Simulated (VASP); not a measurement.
Calculation: revTPSS meta-GGA, VASP's PBE PAW potentials (set 64) (plane waves; VASP).

Input for VASP

**POSCAR**
```
AlB2
1
    1.4830360349    -2.5686933075     0.0000000000
    1.4830360349     2.5686933075     0.0000000000
    0.0000000000     0.0000000000     3.2333119239
Al B
1 2
Direct
  0.0000000000   0.0000000000   1.0000000000
  0.3333330000   0.6666670000   0.5000000000
  0.6666670000   0.3333330000   0.5000000000
```

### KPOINTS
```
Regular mesh
0
Gamma
 12 12 9
```

**INCAR**
```
SYSTEM = AlB2
PREC = Accurate
ENCUT = 520
EDIFF = 1E-7
NELM = 100
ALGO = Normal
LREAL = .FALSE.
LASPH = .TRUE.
ISMEAR = 1
SIGMA = 0.1
METAGGA = RTPSS
LMIXTAU = .TRUE.
LWAVE = .FALSE.
LCHARG = .FALSE.
ISIF = 4
IBRION = 2
NSW = 30
EDIFFG = -0.01
```

POTCAR, in this order: Al B (PBE.64 set). Program: vasp_std.

Output

### OSZICAR
```
       N       E                     dE             d eps       ncg     rms          rms(c)
DAV:   1     0.588027047312E+02    0.58803E+02   -0.57100E+03  2272   0.173E+03
DAV:   2     0.243896258564E+01   -0.56364E+02   -0.54922E+02  2856   0.322E+02
DAV:   3    -0.106844818424E+01   -0.35074E+01   -0.33531E+01  2880   0.962E+01
DAV:   4    -0.118357668173E+01   -0.11513E+00   -0.11511E+00  2968   0.180E+01
DAV:   5    -0.118739414602E+01   -0.38175E-02   -0.38244E-02  2960   0.294E+00    0.654E+00
DAV:   6    -0.206153579665E+02   -0.19428E+02   -0.62442E+01  2320   0.712E+02    0.339E+00
DAV:   7    -0.206492154415E+02   -0.33857E-01   -0.50919E+00  2080   0.416E+01    0.181E+00
DAV:   8    -0.207758276981E+02   -0.12661E+00   -0.15711E+00  1680   0.199E+01    0.500E-01
DAV:   9    -0.212013708149E+02   -0.42554E+00   -0.66720E-01  1648   0.124E+01    0.368E-01
DAV:  10    -0.212025263047E+02   -0.11555E-02   -0.32156E-02  2160   0.121E+00    0.320E-01
DAV:  11    -0.211998415965E+02    0.26847E-02   -0.66898E-04  1832   0.366E-01    0.101E-01
DAV:  12    -0.212039751565E+02   -0.41336E-02   -0.28820E-03  1872   0.734E-01    0.764E-02
DAV:  13    -0.212039660679E+02    0.90886E-05   -0.26020E-04  1800   0.227E-01    0.560E-02
DAV:  14    -0.212040426814E+02   -0.76614E-04   -0.17593E-04  1832   0.126E-01    0.175E-02
DAV:  15    -0.212040481526E+02   -0.54712E-05   -0.11686E-05  2224   0.304E-02    0.140E-02
DAV:  16    -0.212040481919E+02   -0.39306E-07   -0.32979E-07  1840   0.516E-03
   1 F= -.21204048E+02 E0= -.21203981E+02  d E =-.212040E+02
       N       E                     dE             d eps       ncg     rms          rms(c)
DAV:   1    -0.212052537557E+02   -0.12056E-02   -0.28367E-02  2200   0.150E+00    0.113E-01
DAV:   2    -0.212045445320E+02    0.70922E-03   -0.15754E-03  1896   0.280E-01    0.519E-02
DAV:   3    -0.212044828179E+02    0.61714E-04   -0.56528E-04  1912   0.152E-01    0.166E-02
DAV:   4    -0.212044674006E+02    0.15417E-04   -0.30979E-05  1784   0.487E-02    0.964E-03
DAV:   5    -0.212044633518E+02    0.40489E-05   -0.37114E-05  1704   0.522E-02    0.527E-03
DAV:   6    -0.212044806339E+02   -0.17282E-04   -0.12984E-05  1672   0.292E-02    0.146E-03
DAV:   7    -0.212044806967E+02   -0.62765E-07   -0.76608E-07  1840   0.752E-03
   2 F= -.21204481E+02 E0= -.21204207E+02  d E =-.432505E-03
       N       E                     dE             d eps       ncg     rms          rms(c)
DAV:   1    -0.212048259521E+02   -0.34532E-03   -0.41240E-03  2176   0.569E-01    0.421E-02
DAV:   2    -0.212047221237E+02    0.10383E-03   -0.23134E-04  1920   0.107E-01    0.205E-02
DAV:   3    -0.212047133926E+02    0.87311E-05   -0.81830E-05  1936   0.578E-02    0.651E-03
DAV:   4    -0.212047113619E+02    0.20307E-05   -0.40969E-06  1768   0.183E-02    0.320E-03
DAV:   5    -0.212047117885E+02   -0.42663E-06   -0.45763E-06  1744   0.193E-02    0.178E-03
DAV:   6    -0.212047135579E+02   -0.17694E-05   -0.13985E-06  1648   0.102E-02    0.595E-04
DAV:   7    -0.212047136359E+02   -0.77953E-07   -0.80701E-08   888   0.258E-03
   3 F= -.21204714E+02 E0= -.21204518E+02  d E =-.665444E-03
```

### OUTCAR
```
------------------------ aborting loop because EDIFF is reached ----------------------------------------
  FORCE on cell =-STRESS in cart. coord.  units (eV):
  Direction    XX          YY          ZZ          XY          YZ          ZX
  --------------------------------------------------------------------------------------
  Total        0.8820444      0.8820441      0.8780590     -0.0000000      0.0000000      0.0000000
  in kB       57.3666496     57.3666289     57.1074470     -0.0000000      0.0000000      0.0000000
  external PRESSURE =      57.2802418 kB  Pullay stress =       0.0000000 kB
  volume of cell :       24.63
      direct lattice vectors                 reciprocal lattice vectors
     1.485268580 -2.572560178  0.000000000     0.336639451 -0.194358913 -0.000000000
     1.485268580  2.572560178 -0.000000000     0.336639451  0.194358913 -0.000000000
     0.000000000  0.000000000  3.223599095    -0.000000000  0.000000000  0.310212272
 POSITION                                       TOTAL-FORCE (eV/Angst)
 -----------------------------------------------------------------------------------
      0.00000      0.00000      3.22360        -0.000000      0.000000      0.000000
      1.48527      0.85752      1.61180         0.000000     -0.000000      0.000000
      1.48527     -0.85752      1.61180        -0.000000      0.000000      0.000000
 -----------------------------------------------------------------------------------
    total drift:                               -0.000000      0.000000      0.000000
  FREE ENERGIE OF THE ION-ELECTRON SYSTEM (eV)
  ---------------------------------------------------
  free  energy   TOTEN  =       -21.2047136359 eV

  energy  without entropy=      -21.2041257400  energy(sigma->0) =      -21.20451767

 reached required accuracy - stopping structural energy minimisation
```
(Selected blocks of OUTCAR.)

**CONTCAR**
```
AlB2
   1.00000000000000
     1.4852685798717471   -2.5725601784803107    0.0000000000000000
     1.4852685798717471    2.5725601784803107   -0.0000000000000000
     0.0000000000000000    0.0000000000000000    3.2235990945532813
  Al              B
     1     2
Direct
     0.0000000000000000    0.0000000000000000    1.0000000000000000
     0.3333330000000032    0.6666669999999968    0.5000000000000000
     0.6666669999999968    0.3333330000000032    0.5000000000000000
```

The compound is AlB2 in the AlB2 type structure. This cell is one point of a volume scan, at 0.97 of the reference volume. Symmetry was kept, so distortions that lower it aren't found. The electron count is odd and the run is not spin-polarised, which forces a metal.
